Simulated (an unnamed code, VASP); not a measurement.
Two plane-wave programs on RbIr3

The input INCAR:

```
PREC     = Accurate       # precision mode
ENCUT    = 600            # plane-wave cutoff, eV
EDIFF    = 1E-7           # SCF threshold, eV
ISMEAR   = 0              # smearing method
SIGMA    = 0.1            # smearing width, eV
LREAL    = F              # projectors in reciprocal space
LASPH    = T              # aspherical terms in the spheres
NELM     = 60             # most SCF steps
ALGO     = Normal         # electronic algorithm
ISIF     = 3              # what is computed and relaxed
LWAVE    = F              # write WAVECAR
LCHARG   = F              # write CHGCAR
GGA      = PE             # functional
IBRION   = 2              # ionic algorithm
NSW      = 90             # ionic steps
EDIFFG   = -0.04          # ionic threshold
```

Contents of KPOINTS:

```
regular mesh
0
Gamma
  4 4 4
```

The input POSCAR:

```
RbIr3
1.0
    4.4216870400      0.0000000000      0.0000000000
    0.0000000000      4.4216870400      0.0000000000
    0.0000000000      0.0000000000      4.4216870400
Rb Ir
1 3
Direct
    0.0000000000      0.0000000000      0.0000000000
    0.5000000000      0.0000000000      0.5000000000
    0.0000000000      0.5000000000      0.5000000000
    0.5000000000      0.5000000000      0.0000000000
```

Input for the unnamed code:

```yaml
crystal:
  lattice:
    - [4.42168704, 0.0, 0.0]
    - [0.0, 4.42168704, 0.0]
    - [0.0, 0.0, 4.42168704]
  atoms:
    - { symbol: Rb, position: [0.0, 0.0, 0.0] }
    - { symbol: Ir, position: [0.5, 0.0, 0.5] }
    - { symbol: Ir, position: [0.0, 0.5, 0.5] }
    - { symbol: Ir, position: [0.5, 0.5, 0.0] }
basis:
  ecutwfc: 420
kpoints:
  mp_grid: { grid: [4, 4, 4] }
hamiltonian:
  xc: pbe
scf:
  occupations: { method: gaussian, width: 0.1 }
  lower_state_search: "off"
output:
  forces: true
  stress: true
  eigenvalues: true
relax:
  adjacent_minimum: "off"
  f_tol: 0.04
  max_steps: 70
  cell: { stress_tol: 0.4 }
```

Change from the starting cell: species swapped into the LaIn3 type (Pm-3m, No. 221).

Alike in both runs: task relaxation of cell and atoms; functional PBE; k mesh 4 × 4 × 4; occupations gaussian, width 0.1 eV; no spin polarisation.

```csv
,VASP,unnamed code
version,VASP 6.6.1,unnamed code
potentials or method,"VASP PAW PBE potentials, release 64 (Rb_sv, Ir)","scalar-relativistic, plane waves, PAW"
plane-wave cutoff (eV),600,420
valence electrons in the cell,36,60
```

|  | VASP | unnamed code | unnamed code less VASP |
| --- | --- | --- | --- |
| gap on the k mesh at the Fermi level, each at its own relaxed structure (eV) | none | none | - |
| relaxed volume (Å³/atom) | 18.01 | 17.95 | -0.067 |
| relaxed cell length with the largest relative difference (Å) | 4.161 | 4.156 | -0.0051 |
| energy change over the relaxation (meV/atom) | -209 | -219 | -10.2 |

A gap of «none» marks a metal or a gap that the smearing closes. The two sets of potentials don't hold the same shells in valence.

Caveats: the volume moved by over 15 % (VASP). The runs have no spin-orbit coupling, so splittings on Ir are missing.

Run times:

|  | unnamed code | VASP |
| --- | --- | --- |
| wall time | 5 s | not given |
| run on | 1 thread | 1 core |
| processor | Intel Xeon 6975P-C (Granite Rapids) | Intel Xeon Platinum 8488C (Sapphire Rapids) |
| launch command | `dft run input.yaml --threads 1 --pin off --max-ram 2048MiB --backend cpu --events-out ev --progress --plain --runs-dir out` | `mpirun -np 1 vasp_std > vasp.out` |

Each time is that of a single run on a shared host, so it is rough. The unnamed code's time covers its whole relaxation, of 5 steps. The unnamed code was a development build. These times show the scale of the cost.
